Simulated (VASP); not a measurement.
Input:

```
MnSb
1.0
    1.99070    -3.44799     0.00000
    1.99070     3.44799     0.00000
    0.00000     0.00000     5.53110
Mn Sb
2 2
Direct
  0.00000   0.00000   0.50000
  0.00000   0.00000   0.00000
  0.33333   0.66667   0.25000
  0.66667   0.33333   0.75000
```
Starting moments (μB, in the order of the record's atoms Mn Mn Sb Sb): 3.6 3.6 0.0 0.0.

All values below come from rev-vdW-DF2, VASP's PBE PAW potentials (set 64) (plane waves; VASP). Settings: 520 eV cut-off, 8×8×5 Γ-centred mesh, first-order Methfessel-Paxton smearing of 0.10 eV, potentials Mn_pv Sb.

The moments were started parallel, and other spin orders were not tried in this run.

Problem. The ions, cell shape and volume are relaxed. Predict the relaxed structure.

Solution. 
```
MnSb
1.0
    2.01317    -3.48691     0.00000
    2.01317     3.48691     0.00000
    0.00000     0.00000     5.50094
Mn Sb
2 2
Direct
  0.00000   0.00000   0.50000
  0.00000   0.00000   0.00000
  0.33333   0.66667   0.25000
  0.66667   0.33333   0.75000
```
Space group P6_3/mmc (194), at a tolerance of 0.03 Å. The cell ends with 5.71 μB, on the sites 2.89 2.89 -0.11 -0.11 μB.

Problem. How do energy and volume change from the first to the last step?

Solution. The energy (σ→0) changes by -1.6 meV/atom and the volume by +1.7 %, in 6 ionic steps.

The compound is MnSb in the NiAs type structure. This run relaxes it. Symmetry was kept, so distortions that lower it aren't found.
